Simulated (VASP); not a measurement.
Level of theory: r2SCAN meta-GGA, VASP's PBE PAW potentials (set 64) (plane waves; VASP).

Input for VASP

File POSCAR:
```
Fe13Ge3
1
    5.7674060452     0.0000000000     0.0000000000
    0.0000000000     5.7674060452     0.0000000000
   -0.0000000000    -0.0000000000     5.7674060452
Fe Ge
13 3
Direct
  0.2545665547   0.2545665547   0.7454334453
  0.7454334453   0.7454334453   0.2545665547
  0.7454334453   0.2545665547   0.7454334453
  0.2545665547   0.7454334453   0.2545665547
  0.7454334453   0.7454334453   0.7454334453
  0.2545665547   0.2545665547   0.2545665547
  0.2545665547   0.7454334453   0.7454334453
  0.7454334453   0.2545665547   0.2545665547
  0.5000000000   0.0000000000   0.5000000000
  0.0000000000   0.5000000000   0.5000000000
  0.5000000000   0.5000000000   0.0000000000
  0.5000000000   0.5000000000   0.5000000000
  0.0000000000   0.0000000000   0.0000000000
  0.5000000000   0.0000000000   0.0000000000
  0.0000000000   0.5000000000   0.0000000000
  0.0000000000   0.0000000000   0.5000000000
```

### KPOINTS
```
Automatic mesh
0
Gamma
5 5 5
0 0 0
```

### INCAR
```
LMIXTAU = .True.
EDIFFG = -0.02
LCHARG = .False.
LREAL = Auto   ! projection in real space or not
LMAXMIX = 4
NELM = 100   ! most electronic steps
ISMEAR = 1   ! Methfessel-Paxton
SIGMA = 0.1   ! width (eV)
LWAVE = .False.
NSW = 60   ! most ionic steps
ENCUT = 400
ISPIN = 2
ISIF = 3   ! ions, shape and volume
ALGO = Normal
LASPH = .True.
EDIFF = 1E-6   ! SCF stop (eV)
METAGGA = R2SCAN
LORBIT = 10
SYSTEM = Fe13Ge3
PREC = Accurate
IBRION = 2   ! conjugate gradients
```

POTCAR, in this order: Fe Ge_d (PBE.64 set). Program: vasp_std. The INCAR's line for the spin-polarised start is left out here.

Output of the run:

File OSZICAR:
```
       N       E                     dE             d eps       ncg     rms          rms(c)
DAV:   1     0.143061831024E+04    0.14306E+04   -0.47808E+04  4712   0.259E+03
DAV:   2     0.816911946609E+02   -0.13489E+04   -0.12681E+04  4160   0.650E+02
DAV:   3    -0.221671149125E+03   -0.30336E+03   -0.25678E+03  4160   0.240E+02
DAV:   4    -0.251840917227E+03   -0.30170E+02   -0.29354E+02  4640   0.831E+01
DAV:   5    -0.252628869334E+03   -0.78795E+00   -0.78509E+00  4864   0.150E+01    0.433E+01
DAV:   6    -0.235000453363E+03    0.17628E+02   -0.18911E+02  4824   0.949E+01    0.332E+01
DAV:   7    -0.230559005324E+03    0.44414E+01   -0.28732E+01  4752   0.660E+01    0.279E+01
DAV:   8    -0.229052156387E+03    0.15068E+01   -0.11768E+01  4904   0.489E+01    0.151E+01
DAV:   9    -0.229089996126E+03   -0.37840E-01   -0.39973E+00  4776   0.230E+01    0.870E+00
DAV:  10    -0.229521235596E+03   -0.43124E+00   -0.21287E+00  5728   0.212E+01    0.106E+01
DAV:  11    -0.228968268022E+03    0.55297E+00   -0.98873E-01  4896   0.133E+01    0.253E+00
DAV:  12    -0.229003889857E+03   -0.35622E-01   -0.24103E-01  5256   0.403E+00    0.212E+00
DAV:  13    -0.229005821305E+03   -0.19314E-02   -0.63593E-02  4672   0.283E+00    0.116E+00
DAV:  14    -0.229009459032E+03   -0.36377E-02   -0.19886E-02  5008   0.157E+00    0.628E-01
DAV:  15    -0.229010256623E+03   -0.79759E-03   -0.70633E-03  5200   0.781E-01    0.267E-01
DAV:  16    -0.229010154490E+03    0.10213E-03   -0.19070E-03  4912   0.533E-01    0.135E-01
DAV:  17    -0.229010177522E+03   -0.23032E-04   -0.40878E-04  4512   0.221E-01    0.639E-02
DAV:  18    -0.229010197192E+03   -0.19671E-04   -0.95833E-05  4576   0.894E-02    0.245E-02
DAV:  19    -0.229010200485E+03   -0.32931E-05   -0.30828E-05  4408   0.359E-02    0.149E-02
DAV:  20    -0.229010200281E+03    0.20457E-06   -0.47555E-06  3536   0.130E-02
   1 F= -.22901020E+03 E0= -.22901202E+03  d E =-.229010E+03  mag=    33.3865
       N       E                     dE             d eps       ncg     rms          rms(c)
DAV:   1    -0.229020760785E+03   -0.10560E-01   -0.21717E-01  4448   0.355E+00    0.881E-01
DAV:   2    -0.229011628575E+03    0.91322E-02   -0.40381E-02  4568   0.162E+00    0.756E-01
DAV:   3    -0.229011120112E+03    0.50846E-03   -0.17652E-03  4760   0.435E-01    0.227E-01
DAV:   4    -0.229010880619E+03    0.23949E-03   -0.11724E-03  5064   0.543E-01    0.277E-01
DAV:   5    -0.229010559812E+03    0.32081E-03   -0.68040E-04  4888   0.470E-01    0.127E-01
DAV:   6    -0.229010470273E+03    0.89539E-04   -0.23845E-04  5648   0.242E-01    0.120E-01
DAV:   7    -0.229010404694E+03    0.65579E-04   -0.88991E-05  4912   0.173E-01    0.259E-02
DAV:   8    -0.229010403598E+03    0.10967E-05   -0.26986E-05  5248   0.406E-02    0.150E-02
DAV:   9    -0.229010401495E+03    0.21024E-05   -0.39677E-06  4136   0.304E-02    0.148E-02
DAV:  10    -0.229010398318E+03    0.31776E-05   -0.22156E-06  3456   0.238E-02    0.609E-03
DAV:  11    -0.229010397214E+03    0.11033E-05   -0.69642E-07  2208   0.101E-02    0.292E-03
DAV:  12    -0.229010396540E+03    0.67429E-06   -0.23139E-07  2200   0.450E-03
   2 F= -.22901040E+03 E0= -.22901225E+03  d E =-.196259E-03  mag=    33.3613
```

File OUTCAR:
```
------------------------ aborting loop because EDIFF is reached ----------------------------------------
  FORCE on cell =-STRESS in cart. coord.  units (eV):
  Direction    XX          YY          ZZ          XY          YZ          ZX
  --------------------------------------------------------------------------------------
  Total        0.2485943      0.2485943      0.2485943      0.0000000      0.0000000      0.0000000
  in kB        2.0822065      2.0822065      2.0822065      0.0000000      0.0000000      0.0000000
  external PRESSURE =       2.0822065 kB  Pullay stress =       0.0000000 kB
  volume of cell :      191.28
      direct lattice vectors                 reciprocal lattice vectors
     5.761815278 -0.000000000  0.000000000     0.173556414  0.000000000  0.000000000
    -0.000000000  5.761815278 -0.000000000     0.000000000  0.173556414  0.000000000
    -0.000000000 -0.000000000  5.761815278    -0.000000000  0.000000000  0.173556414
 POSITION                                       TOTAL-FORCE (eV/Angst)
 -----------------------------------------------------------------------------------
      1.46647      1.46647      4.29535        -0.005247     -0.005247      0.005247
      4.29535      4.29535      1.46647         0.005247      0.005247     -0.005247
      4.29535      1.46647      4.29535         0.005247     -0.005247      0.005247
      1.46647      4.29535      1.46647        -0.005247      0.005247     -0.005247
      4.29535      4.29535      4.29535         0.005247      0.005247      0.005247
      1.46647      1.46647      1.46647        -0.005247     -0.005247     -0.005247
      1.46647      4.29535      4.29535        -0.005247      0.005247      0.005247
      4.29535      1.46647      1.46647         0.005247     -0.005247     -0.005247
      2.88091      5.76182      2.88091         0.000000      0.000000      0.000000
     -0.00000      2.88091      2.88091         0.000000      0.000000      0.000000
      2.88091      2.88091     -0.00000         0.000000      0.000000      0.000000
      2.88091      2.88091      2.88091         0.000000      0.000000      0.000000
     -0.00000      5.76182     -0.00000         0.000000      0.000000      0.000000
      2.88091      5.76182     -0.00000         0.000000      0.000000      0.000000
     -0.00000      2.88091     -0.00000         0.000000      0.000000      0.000000
     -0.00000      5.76182      2.88091         0.000000      0.000000      0.000000
 -----------------------------------------------------------------------------------
    total drift:                                0.000000      0.000000     -0.000000
  FREE ENERGIE OF THE ION-ELECTRON SYSTEM (eV)
  ---------------------------------------------------
  free  energy   TOTEN  =      -229.0103965401 eV

  energy  without entropy=     -229.0159658970  energy(sigma->0) =     -229.01225299

 total charge

# of ion       s       p       d       tot
------------------------------------------
    1        0.442   0.550   6.256   7.248
    2        0.442   0.550   6.256   7.248
    3        0.442   0.550   6.256   7.248
    4        0.442   0.550   6.256   7.248
    5        0.442   0.550   6.256   7.248
    6        0.442   0.550   6.256   7.248
    7        0.442   0.550   6.256   7.248
    8        0.442   0.550   6.256   7.248
    9        0.466   0.536   6.242   7.244
   10        0.466   0.536   6.242   7.244
   11        0.466   0.536   6.242   7.244
   12        0.489   0.572   6.186   7.247
   13        0.431   0.496   6.233   7.160
   14        1.055   1.329  10.111  12.495
   15        1.055   1.329  10.111  12.495
   16        1.055   1.329  10.111  12.495
--------------------------------------------------
tot          9.024  11.060 111.529 131.613

 magnetization (x)

# of ion       s       p       d       tot
------------------------------------------
    1        0.006  -0.046   2.632   2.592
    2        0.006  -0.046   2.632   2.592
    3        0.006  -0.046   2.632   2.592
    4        0.006  -0.046   2.632   2.592
    5        0.006  -0.046   2.632   2.592
    6        0.006  -0.046   2.632   2.592
    7        0.006  -0.046   2.632   2.592
    8        0.006  -0.046   2.632   2.592
    9       -0.013  -0.062   2.718   2.643
   10       -0.013  -0.062   2.718   2.643
   11       -0.013  -0.062   2.718   2.643
   12        0.002  -0.069   2.894   2.828
   13       -0.011  -0.038   2.792   2.743
   14        0.011  -0.094  -0.016  -0.099
   15        0.011  -0.094  -0.016  -0.099
   16        0.011  -0.094  -0.016  -0.099
--------------------------------------------------
tot          0.034  -0.942  34.846  33.937

 reached required accuracy - stopping structural energy minimisation
```
(Selected blocks of OUTCAR.)

### CONTCAR
```
Fe13Ge3
   1.00000000000000
     5.7618152784095820   -0.0000000000000000    0.0000000000000000
    -0.0000000000000000    5.7618152784095820   -0.0000000000000000
    -0.0000000000000000   -0.0000000000000000    5.7618152784095820
  Fe              Ge
    13     3
Direct
     0.2545148078130314    0.2545148078130314    0.7454851921869686
     0.7454851921869686    0.7454851921869686    0.2545148078130314
     0.7454851921869686    0.2545148078130314    0.7454851921869686
     0.2545148078130314    0.7454851921869686    0.2545148078130314
     0.7454851921869686    0.7454851921869686    0.7454851921869686
     0.2545148078130314    0.2545148078130314    0.2545148078130314
     0.2545148078130314    0.7454851921869686    0.7454851921869686
     0.7454851921869686    0.2545148078130314    0.2545148078130314
     0.5000000000000000    1.0000000000000000    0.5000000000000000
     0.0000000000000000    0.5000000000000000    0.5000000000000000
     0.5000000000000000    0.5000000000000000    0.0000000000000000
     0.5000000000000000    0.5000000000000000    0.5000000000000000
     0.0000000000000000    1.0000000000000000    0.0000000000000000
     0.5000000000000000    1.0000000000000000    0.0000000000000000
     0.0000000000000000    0.5000000000000000    0.0000000000000000
     0.0000000000000000    1.0000000000000000    0.5000000000000000
```

The run has a spin-polarised start.

The structure comes from a computed database's Fe13Ge3 entry (Pm-3m); how it stands against other phases isn't given here. This run relaxes it. Symmetry was kept, so distortions that lower it aren't found. The start is the result of an earlier pass.
